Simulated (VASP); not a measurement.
A 63-atom supercell of BN (zinc blende) holds Si on the N site with a neighbouring B vacancy in charge state +0. It is relaxed twice with PBE, once without spin polarisation (closed shell, 0 μB) and once with the total moment held at 2 μB. The energies are single points at these geometries, and an open-shell state with zero total moment was not tried. All values below come from HSE06 screened hybrid, VASP's PBE PAW potentials (set 64) (plane waves; VASP). Run with PREC = Normal, LREAL = Auto, ISYM = 0, EDIFF = 1E-5, 400 eV cut-off, 1×1×1 Γ-centred mesh, Gaussian smearing of 0.050 eV, potentials B N Si.

The supercell is sampled at Γ alone, which is coarse: total energies, pressure and levels can be off, energies of defects by several tenths of an eV.

Q: Which spin state lies lower, and by how much?

A: The state with 2 μB lies lower, by 0.38 eV.

The cell is a supercell with a defect, built from BN (zinc blende). The cell's shape comes from a PBE relaxation.
